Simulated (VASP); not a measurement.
The system is InAgI2.

```
In Ag I
1.0
     4.78578    0.00000    0.00000
    -2.39289    4.14461    0.00000
     0.00000    0.00000    6.07018
In Ag I
1 1 2
Direct
  0.00000 0.00000 0.00000
  0.00000 0.00000 0.50000
  0.33333 0.66667 0.27030
  0.66667 0.33333 0.72970
```

The cell was built by a generator and needn't be a form met in nature.

| Item | Value |
| --- | --- |
| Program | VASP 6.6.1 |
| Task | relaxation of cell and atoms |
| Functional | RPBE |
| Potentials or basis | VASP PAW PBE potentials, release 64 (In_d, Ag, I) |
| Cutoff | 600 eV |
| k mesh | 7 × 7 × 5 |
| Occupations | gaussian, width 0.05 eV |
| Spin | no spin polarisation |

At the start: pressure 8.0 GPa; volume 30.10 Å³/atom.

Question: Where does the relaxation end?

Answer: Over 15 steps the energy falls by 255.8 meV/atom and the volume is 38.53 Å³/atom (+28.0 %); space group P-3m1 (No. 164, to 0.05 Å).

Step by step:
```
step  energy change (eV)  largest force (eV/Å)  pressure (GPa)  volume (Å³)
   1              0.0000                0.3932            8.01       120.40
   2             -0.6995                0.2866            0.79       148.53
   3             -0.7225                0.2644            0.11       154.05
   4             -0.7079                0.2215           -0.88       165.49
   5             -0.7260                0.2497           -0.26       157.77
   6             -0.7803                0.2359           -0.25       157.74
   7             -0.9213                0.1663           -0.20       157.04
   8             -1.0165                0.0727            0.06       153.19
   9             -1.0230                0.0109           -0.03       154.35
  10             -1.0231                0.0188           -0.02       154.20
  11             -1.0230                0.0266           -0.01       154.05
  12             -1.0232                0.0170            0.01       153.89
  13             -1.0233                0.0069            0.02       153.73
  14             -1.0233                0.0051            0.03       153.70
  15             -1.0233                0.0020           -0.01       154.12
```

Final structure:
```
CELL_PARAMETERS angstrom
4.70822 0.00000 0.00000
-2.35411 4.07743 0.00000
0.00000 0.00000 8.02794
ATOMIC_POSITIONS crystal
In 0.00000 0.00000 0.00000
Ag 0.00000 0.00000 0.50000
I 0.33333 0.66667 0.29046
I 0.66667 0.33333 0.70954
```

Caveat: the volume moved by over 15 % at a fixed basis, so the end points are rough; the PAW data sets were made with another functional, which shifts forces and pressure a little.

The RPBE cell relaxation behind this (4 atoms in its input) took 21 min of wall time on one MPI rank of AMD EPYC 7R13 (Zen 3). The command was `mpirun -np 1 vasp_std > vasp.out`. The host was shared with other jobs.
